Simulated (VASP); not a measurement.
# MoSeS in VASP: notebook

The runs below take MoSeS through band structure, phonons, with PBE+D3(BJ), r2SCAN, PBE.

Program: VASP 6.6.1. These are calculated values, not measurements. Logs are shortened: lines on timing, memory, paths and dates and some standing lists are left out, and cuts for length are marked.

## Step 1: The structure

The cell holds a slab with vacuum, 3 atoms: a = 3.217 Å, b = 3.217 Å, c = 21.229 Å, α = 90.00°, β = 90.00°, γ = 120.00°.

The cell was built by a generator and needn't be a form met in nature.

## Step 2: Band structure, PBE+D3(BJ), collinear spin, ferromagnetic start

File INCAR:

```
PREC     = Accurate       # precision mode
ENCUT    = 520            # plane-wave cutoff, eV
EDIFF    = 1E-6           # SCF threshold, eV
ISMEAR   = 0              # smearing method
SIGMA    = 0.03           # smearing width, eV
LREAL    = F              # projectors in reciprocal space
LASPH    = T              # aspherical terms in the spheres
NELM     = 150            # most SCF steps
ALGO     = Normal         # electronic algorithm
ISIF     = 2              # what is computed and relaxed
LWAVE    = F              # write WAVECAR
LCHARG   = F              # write CHGCAR
ISPIN    = 2              # spin polarisation
MAGMOM   = 1 0 0          # initial moments
LORBIT   = 11             # projections on sites
LMAXMIX  = 4              # l up to which the mixer works
LDIPOL   = T            
IDIPOL   = 3            
DIPOL    = 0.5 0.5 0.500
GGA      = PE             # functional
IVDW     = 12             # dispersion correction
NBANDS   = 24             # bands
AMIX     = 0.2          
BMIX     = 1E-4         
AMIX_MAG = 0.8          
BMIX_MAG = 1E-4         
LVHAR    = T            
LVACPOTAV= T            
KPAR     = 2
```

File KPOINTS:

```
Automatic mesh
0
Gamma
  12 12 1
```

File POSCAR:

```
MoSeS                                   
1.0
    3.2173559920      0.0000000000      0.0000000000
   -1.6086779961      2.7863120221      0.0000000000
    0.0000000000      0.0000000000     21.2290008000
  Mo              S               Se            
     1     1     1
Direct
     0.0000000000000000    0.0000000000000000    0.5028140052050448
     0.3333333300000021    0.6666666699999979    0.5749984661168097
     0.3333333300000021    0.6666666699999979    0.4221875286781384
```

File KPOINTS_OPT:

```
explicit points
67
Reciprocal
 0.0000000000  0.0000000000  0.0000000000 1
 0.0357142900  0.0000000000  0.0000000000 1
 0.0714285700  0.0000000000  0.0000000000 1
 0.1071428600  0.0000000000  0.0000000000 1
 0.1428571400  0.0000000000  0.0000000000 1
 0.1785714300  0.0000000000  0.0000000000 1
 0.2142857100  0.0000000000  0.0000000000 1
 0.2500000000  0.0000000000  0.0000000000 1
 0.2857142900  0.0000000000  0.0000000000 1
 0.3214285700  0.0000000000  0.0000000000 1
 0.3571428600  0.0000000000  0.0000000000 1
 0.3928571400  0.0000000000  0.0000000000 1
 0.4285714300  0.0000000000  0.0000000000 1
 0.4642857100  0.0000000000  0.0000000000 1
 0.5000000000  0.0000000000  0.0000000000 1
 0.4791666700  0.0416666700  0.0000000000 1
 0.4583333300  0.0833333300  0.0000000000 1
 0.4375000000  0.1250000000  0.0000000000 1
 0.4166666700  0.1666666700  0.0000000000 1
 0.3958333300  0.2083333300  0.0000000000 1
 0.3750000000  0.2500000000  0.0000000000 1
 0.3541666700  0.2916666700  0.0000000000 1
 0.3333333300  0.3333333300  0.0000000000 1
 0.3137254900  0.3137254900  0.0000000000 1
 0.2941176500  0.2941176500  0.0000000000 1
 0.2745098000  0.2745098000  0.0000000000 1
 0.2549019600  0.2549019600  0.0000000000 1
 0.2352941200  0.2352941200  0.0000000000 1
 0.2156862700  0.2156862700  0.0000000000 1
 0.1960784300  0.1960784300  0.0000000000 1
 0.1764705900  0.1764705900  0.0000000000 1
 0.1568627500  0.1568627500  0.0000000000 1
 0.1372549000  0.1372549000  0.0000000000 1
 0.1176470600  0.1176470600  0.0000000000 1
 0.0980392200  0.0980392200  0.0000000000 1
 0.0784313700  0.0784313700  0.0000000000 1
 0.0588235300  0.0588235300  0.0000000000 1
 0.0392156900  0.0392156900  0.0000000000 1
 0.0196078400  0.0196078400  0.0000000000 1
 0.0000000000  0.0000000000  0.0000000000 1
 0.0000000000  0.0000000000  0.0000000000 1
 0.0065688000 -0.0032844000  0.0000000000 1
-0.0065688000  0.0032844000  0.0000000000 1
 0.0191590100 -0.0095795100  0.0000000000 1
-0.0191590100  0.0095795100  0.0000000000 1
 0.0000000000  0.0056887500  0.0000000000 1
 0.0000000000 -0.0056887500  0.0000000000 1
 0.0000000000  0.0165921900  0.0000000000 1
 0.0000000000 -0.0165921900  0.0000000000 1
 0.5000000000  0.0000000000  0.0000000000 1
 0.5065688000 -0.0032844000  0.0000000000 1
 0.4934312000  0.0032844000  0.0000000000 1
 0.5191590100 -0.0095795100  0.0000000000 1
 0.4808409900  0.0095795100  0.0000000000 1
 0.5000000000  0.0056887500  0.0000000000 1
 0.5000000000 -0.0056887500  0.0000000000 1
 0.5000000000  0.0165921900  0.0000000000 1
 0.5000000000 -0.0165921900  0.0000000000 1
 0.3333333300  0.3333333300  0.0000000000 1
 0.3399021300  0.3300489300  0.0000000000 1
 0.3267645300  0.3366177300  0.0000000000 1
 0.3524923400  0.3237538200  0.0000000000 1
 0.3141743200  0.3429128400  0.0000000000 1
 0.3333333300  0.3390220800  0.0000000000 1
 0.3333333300  0.3276445800  0.0000000000 1
 0.3333333300  0.3499255200  0.0000000000 1
 0.3333333300  0.3167411400  0.0000000000 1
```

Potentials or basis: VASP PAW PBE potentials, release 64 (Mo_sv, S, Se).

The run is started by

```console
cat potpaw_PBE.64/Mo_sv/POTCAR potpaw_PBE.64/S/POTCAR potpaw_PBE.64/Se/POTCAR > POTCAR
mpirun -np 2 vasp_std > vasp.out
```

OUTCAR:

```text
PREC = Accurate
   ENCUT = 520
   EDIFF = 1E-6
   ISMEAR = 0
   LREAL = F
   LASPH = T
   NELM = 150
   ISIF = 2
   ISPIN = 2
   LORBIT = 11
   GGA = PE
   IVDW = 12
   AMIX = 0.2
   AMIX_MAG = 0.8
 IVDW          = 12

 ion  position               nearest neighbor table
   1  0.000  0.000  0.503-   2 2.41   2 2.41   2 2.41   3 2.53   3 2.53   3 2.53
   2  0.333  0.667  0.575-   1 2.41   1 2.41   1 2.41
   3  0.333  0.667  0.422-   1 2.53   1 2.53   1 2.53

  LATTYP: Found a hexagonal cell.
 ALAT       =     3.2173559920
 C/A-ratio  =     6.5982753705

  Lattice vectors:

 A1 = (   3.2173559920,   0.0000000000,   0.0000000000)
 A2 = (  -1.6086779961,   2.7863120221,   0.0000000000)
 A3 = (   0.0000000000,   0.0000000000,  21.2290008000)

Analysis of symmetry for initial positions (statically):
=====================================================================
 Subroutine PRICEL returns:
 Original cell was already a primitive cell.

 Routine SETGRP: Setting up the symmetry group for a
 hexagonal supercell.

 Subroutine GETGRP returns: Found  6 space group operations
 (whereof  6 operations were pure point group operations)
 out of a pool of 24 trial point group operations.

The static configuration has the point symmetry C_3v.

Analysis of symmetry for dynamics (positions and initial velocities):
=====================================================================
 Subroutine PRICEL returns:
 Original cell was already a primitive cell.

 Routine SETGRP: Setting up the symmetry group for a
 hexagonal supercell.

 Subroutine GETGRP returns: Found  6 space group operations
 (whereof  6 operations were pure point group operations)
 out of a pool of 24 trial point group operations.

The dynamic configuration has the point symmetry C_3v.

Analysis of structural, dynamic, and magnetic symmetry:
=====================================================================
 Subroutine PRICEL returns:
 Original cell was already a primitive cell.

 Routine SETGRP: Setting up the symmetry group for a
 hexagonal supercell.

 Subroutine GETGRP returns: Found  6 space group operations
 (whereof  6 operations were pure point group operations)
 out of a pool of 24 trial point group operations.

The overall configuration has the point symmetry C_3v.

 Subroutine INISYM returns: Found  6 space group operations
 (whereof  6 operations are pure point group operations),
 and found     1 'primitive' translations

----------------------------------------------------------------------------------------

                                     Primitive cell

  volume of cell :     190.3086

  direct lattice vectors                    reciprocal lattice vectors
     3.217355992  0.000000000  0.000000000     0.310814222  0.179448675  0.000000000
    -1.608677996  2.786312022  0.000000000     0.000000000  0.358897350  0.000000000
     0.000000000  0.000000000 21.229000800     0.000000000  0.000000000  0.047105373

  length of vectors
     3.217355992  3.217355992 21.229000800     0.358897350  0.358897350  0.047105373

  position of ions in fractional coordinates (direct lattice)
     0.000000000  0.000000000  0.502814005
     0.333333330  0.666666670  0.574998466
     0.333333330  0.666666670  0.422187529

  ion indices of the primitive-cell ions
   primitive index   ion index
                 1           1
[... 58 lines left out ...]
 SYSTEM =  unknown system
   PREC   = accura    normal or accurate (medium, high low for compatibility)
   ISTART =      0    job   : 0-new  1-cont  2-samecut
   ICHARG =      2    charge: 1-file 2-atom 10-const
   ISPIN  =      2    spin polarized calculation?
   LNONCOLLINEAR =      F non collinear calculations
   LSORBIT =      F    spin-orbit coupling
   LASPH  =      T    aspherical Exc in radial PAW
   ENCUT  =  520.0 eV  38.22 Ry    6.18 a.u.   5.98  5.98 39.47*2*pi/ulx,y,z
   NELM   =    150;   NELMIN=  2; NELMDL= -5     # of ELM steps
   EDIFF  = 0.1E-05   stopping-criterion for ELM
   LREAL  =      F    real-space projection
   EDIFFG = 0.1E-04   stopping-criterion for IOM
   NSW    =      0    number of steps for IOM
   IBRION =     -1    ionic relax: 0-MD 1-quasi-New 2-CG
   NFREE  =      0    steps in history (QN), initial steepest desc. (CG)
   ISIF   =      2    stress and relaxation
   ISYM   =      2    0-nonsym 1-usesym 2-fastsym
   POTIM  = 0.5000    time-step for ionic-motion
   TEBEG  =    0.0;   TEEND  =   0.0 temperature during run
   PSTRESS=    0.0 pullay stress
   NELECT =      26.0000    total number of electrons
   NUPDOWN=      -1.0000    fix difference up-down
   EMIN   =  10.00;   EMAX   =-10.00  energy-range for DOS
   EFERMI =   0.00;   METHOD = LEGACY
   ISMEAR =     0;   SIGMA  =   0.03  broadening in eV -4-tet -1-fermi 0-gaus
   EFERMI_NEDOS =   21; number of points for ismear=-14 and -15
   IALGO  =     38    algorithm
   IMIX   =      4    mixing-type and parameters
     AMIX     =   0.20;   BMIX     =  0.00
     AMIX_MAG =   0.80;   BMIX_MAG =  0.00
  volume/ion in A,a.u.               =      63.44       428.09
  Fermi-wavevector in a.u.,A,eV,Ry     =   0.843166  1.593353  9.672777  0.710929
  Thomas-Fermi vector in A             =   1.957990
   LORBIT       =     11    0 simple, 1 ext, 2 COOP (PROOUT), +10 PAW based schemes
   GGA     = PE    functional components
   LHFCALC =     F    Hartree Fock is set to
   AEXX    =    0.0000 exact exchange contribution
   IVDW    =    12    specifies the selected vdW correction
   LEPSILON=     F    determine dielectric tensor
   LRPA    =     F    only Hartree local field effects (RPA)
 spin polarized calculation
 Gauss-broadening in eV      SIGMA  =   0.03
  energy-cutoff  :      520.00
  volume of cell :      190.31
 maximum number of plane-waves:      5184
 NGX is ok and might be reduce to    24
   NGX = 11   NGY = 11   NGZ = 79

 dipolmoment           0.000000      0.000000     -0.000153 electrons x Angstroem

 number of electron      26.0000001 magnetization       0.0006096

 number of electron      26.0000001 magnetization      -0.0000047

 dipolmoment           0.000000      0.000000      0.036484 electrons x Angstroem

 Free energy of the ion-electron system (eV)
  ---------------------------------------------------
  ext. energy  EPLUGINS =         0.00000000
  ---------------------------------------------------
  free energy    TOTEN  =       -20.88265986 eV

  energy without entropy =      -20.88265986  energy(sigma->0) =      -20.88265986

 E-fermi :  -1.7382     XC(G=0):  -3.7002

 val. band max:       -2.0089999011   @ k =   0.3333   0.3333   0.0000
 cond. band min:      -0.3355120360   @ k =   0.3333   0.3333   0.0000
 fundamental gap:      1.6734878651
 Fermi energy:        -1.7382329009

 spin component 1

 k-point     1 :       0.0000    0.0000    0.0000
  band No.  band energies     occupation
      1     -62.8058      1.00000
      2     -36.9718      1.00000
      3     -36.7529      1.00000
      4     -36.7529      1.00000
      5     -16.2995      1.00000
      6     -14.9950      1.00000
[... 502 lines left out ...]
     23       9.2596      0.00000
     24       9.4136      0.00000
 Fermi energy:        -1.7382329009

 spin component 2

 k-point     1 :       0.0000    0.0000    0.0000
  band No.  band energies     occupation
      1     -62.8058      1.00000
      2     -36.9717      1.00000
      3     -36.7529      1.00000
      4     -36.7529      1.00000
      5     -16.2995      1.00000
      6     -14.9950      1.00000
[... 502 lines left out ...]
     23       9.2596      0.00000
     24       9.4137      0.00000

------------------------ aborting loop because EDIFF is reached ----------------------------------------

 Edisp (eV)   -1.00105

 E8    (eV) :    -0.4469

  FORCE on cell =-STRESS in cart. coord.  units (eV):
  Direction    XX          YY          ZZ          XY          YZ          ZX
  --------------------------------------------------------------------------------------
  -------------------------------------------------------------------------------------
  Total       0.00622     0.00622    -0.01382    -0.00000     0.00000    -0.00000
  in kB       0.05237     0.05237    -0.11636    -0.00000     0.00000    -0.00000
  external pressure =       -0.00 kB  Pullay stress =        0.00 kB

 VOLUME and BASIS-vectors are now :
 -----------------------------------------------------------------------------
  energy-cutoff  :      520.00
  volume of cell :      190.31
      direct lattice vectors                 reciprocal lattice vectors
     3.217355992  0.000000000  0.000000000     0.310814222  0.179448675  0.000000000
    -1.608677996  2.786312022  0.000000000     0.000000000  0.358897350  0.000000000
     0.000000000  0.000000000 21.229000800     0.000000000  0.000000000  0.047105373

 POSITION                                       TOTAL-FORCE (eV/Angst)
 -----------------------------------------------------------------------------------
      0.00000      0.00000     10.67424        -0.000000      0.000000     -0.004639
     -0.00000      1.85754     12.20664         0.000000     -0.000000      0.005972
     -0.00000      1.85754      8.96262        -0.000000      0.000000     -0.001334
 -----------------------------------------------------------------------------------
    total drift:                                0.000013     -0.000008     -0.000846

  FREE ENERGIE OF THE ION-ELECTRON SYSTEM (eV)
  ---------------------------------------------------
  free  energy   TOTEN  =       -21.8837086693 eV

  energy  without entropy=      -21.8837086693  energy(sigma->0) =      -21.88370867

 vacuum level on the upper side and lower side of the slab         3.966         3.228

 total charge

# of ion       s       p       d       tot
------------------------------------------
    1        2.282   6.204   3.948  12.434
    2        1.361   2.339   0.000   3.700
    3        1.480   2.336   0.065   3.881
--------------------------------------------------
tot          5.123  10.879   4.013  20.015

 magnetization (x)

# of ion       s       p       d       tot
------------------------------------------
    1       -0.000  -0.000   0.000  -0.000
    2        0.000   0.000   0.000   0.000
    3        0.000  -0.000  -0.000  -0.000
--------------------------------------------------
tot          0.000   0.000   0.000   0.000
```

Wall time 7.5 min (2 MPI ranks of Intel Xeon Platinum 8259CL at 2.50GHz (Skylake/Cascade Lake), shared host); peak memory 0.44 GiB.

Results:

| Quantity | Value |
| --- | --- |
| Free energy | -21.8837 eV |
| Largest force | 0.006 eV/Å |
| Band gap on the k mesh | 1.67 eV, direct |
| Band gap along the path | 1.67 eV, direct |
| Net moment | 0.00 μB per cell |
| Valence electrons inside the program's atomic spheres | Mo 12.43; S 3.70; Se 3.88 |
| Dispersion energy per atom | -0.334 eV |
| Ionisation potential of the upper face | 5.97 eV |

Forces in eV/Å, atoms in the order of the input:
```
Mo   0.000  0.000 -0.005
S    0.000  0.000  0.006
Se   0.000  0.000 -0.001
```

## Step 3: Band structure, r2SCAN, collinear spin, ferromagnetic start

Edit INCAR of step 2 so:

```diff
@@ -7,4 +7,4 @@
 LASPH    = T              # aspherical terms in the spheres
-NELM     = 150            # most SCF steps
-ALGO     = Normal         # electronic algorithm
+NELM     = 120            # most SCF steps
+ALGO     = All            # electronic algorithm
 ISIF     = 2              # what is computed and relaxed
@@ -19,4 +19,4 @@
 DIPOL    = 0.5 0.5 0.500
-GGA      = PE             # functional
-IVDW     = 12             # dispersion correction
+METAGGA  = R2SCAN         # meta-GGA
+LMIXTAU  = T            
 NBANDS   = 24             # bands
@@ -28,2 +28,3 @@
 LVACPOTAV= T            
+AMIN     = 0.01         
 KPAR     = 2
```

KPOINTS is that of step 2.

POSCAR is that of step 2.

KPOINTS_OPT is that of step 2.

Potentials or basis: VASP PAW PBE potentials, release 64 (Mo_sv, S, Se).

The run is started by

```console
cat potpaw_PBE.64/Mo_sv/POTCAR potpaw_PBE.64/S/POTCAR potpaw_PBE.64/Se/POTCAR > POTCAR
mpirun -np 2 vasp_std > vasp.out
```

Run time: 22 min. Hardware: 2 MPI ranks of Intel Xeon Platinum 8259CL at 2.50GHz (Skylake/Cascade Lake), shared host; peak memory 0.61 GiB.

Results (log left out):

```yaml
Free_energy: -50.9105 eV
Largest_force: 0.168 eV/Å
Band_gap_on_the_k_mesh: 1.78 eV, direct
Band_gap_along_the_path: 1.78 eV, direct
Net_moment: 0.00 μB per cell
Valence_electrons_inside_the_program's_atomic_spheres: Mo 12.39; S 3.72; Se 3.93
Ionisation_potential_of_the_upper_face: 6.19 eV
```

Forces in eV/Å, atoms in the order of the input:
```
Mo   0.000  0.000 -0.101
S    0.000  0.000 -0.067
Se   0.000  0.000  0.168
```

Levels at points of the mesh, in eV from the valence-band top:
Spin up:
```csv
k point,band 10,band 11,band 12,band 13,band 14,band 15,band 16,band 17
"(0.00, 0.00, 0.00)",-2.11,-1.22,-1.22,-0.07,3.06,3.06,3.36,3.36
"(0.50, 0.00, 0.00)",-3.13,-2.08,-0.78,-0.66,2.32,2.74,4.03,4.46
```
Spin down:
```tsv
k point	band 10	band 11	band 12	band 13	band 14	band 15	band 16	band 17
(0.00, 0.00, 0.00)	-2.11	-1.22	-1.22	-0.07	3.06	3.06	3.36	3.36
(0.50, 0.00, 0.00)	-3.13	-2.08	-0.78	-0.66	2.32	2.74	4.03	4.46
```

Caveat: the PAW data sets were made with another functional, which shifts forces and pressure a little. r2SCAN opens gaps a little over a GGA but as a rule still falls short of measured ones.

(Part 1 of 2 ends here.)
